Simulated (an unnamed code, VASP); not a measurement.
## One calculation of Lu3SiN3, two programs

```
CELL_PARAMETERS angstrom
3.60617 0.00000 0.00000
0.00000 3.60617 0.00000
0.00000 0.00000 8.34498
ATOMIC_POSITIONS crystal
N 0.00000 0.00000 0.33540
N 0.00000 0.00000 0.66460
N 0.50000 0.50000 0.00000
Lu 0.50000 0.50000 0.27780
Lu 0.50000 0.50000 0.72220
Lu 0.00000 0.00000 0.00000
Si 0.00000 0.00000 0.50000
```

The cell was built by a generator and needn't be a form met in nature.

Alike in both runs: task single point; functional PBE; dispersion D4; k mesh 5 × 5 × 2; non-collinear spin, spin-orbit coupling.

|  | VASP | unnamed code |
| --- | --- | --- |
| version | VASP 6.6.1 | unnamed code |
| potentials or method | VASP PAW PBE potentials, release 64 (N, Lu, Si) | PAW plane waves |
| plane-wave cutoff (eV) | 520 | 420 |
| occupations | methfessel-paxton of order 1, width 0.2114 eV | cold, width 0.2114 eV |
| valence electrons in the cell | 94 | 94 |

The unnamed code gave:

| Item | Value |
| --- | --- |
| gap on the k mesh at the Fermi level (eV) | none |
| pressure (GPa) | 12.5 |
| largest component of the traceless stress (GPa) | 58.45 |
| rms of the force components (eV/Å) | 7.137 |
| net moment per atom (μB) | 0.00 |
| dispersion energy (meV/atom) | -254.3 |

Q: Estimate VASP's values.

A: gap on the k mesh at the Fermi level (eV): none; pressure (GPa): 12.6; largest component of the traceless stress (GPa): 57.70; rms of the force components (eV/Å): 7.032; net moment per atom (μB): 0.00; dispersion energy (meV/atom): -254.1.

A gap of «none» marks a metal or a gap that the smearing closes.

Caveats: the k mesh is coarse (spacing up to 0.38 Å⁻¹), so the values aren't converged; forces of over 1 eV/Å show positions far from the minimum, so gaps and moduli don't describe the material at rest.

Run times:

- unnamed code: 44 s of wall time on 1 thread of an Arm Neoverse V2, started by `dft run input.yaml --threads 1 --pin off --max-ram 2560MiB --backend cpu --events-out ev --progress --plain --runs-dir out`.

Each time is that of a single run on a host shared with other jobs, which can slow it. A time includes anything else that the run computed. The unnamed code was a development build. These times show the scale of the cost.
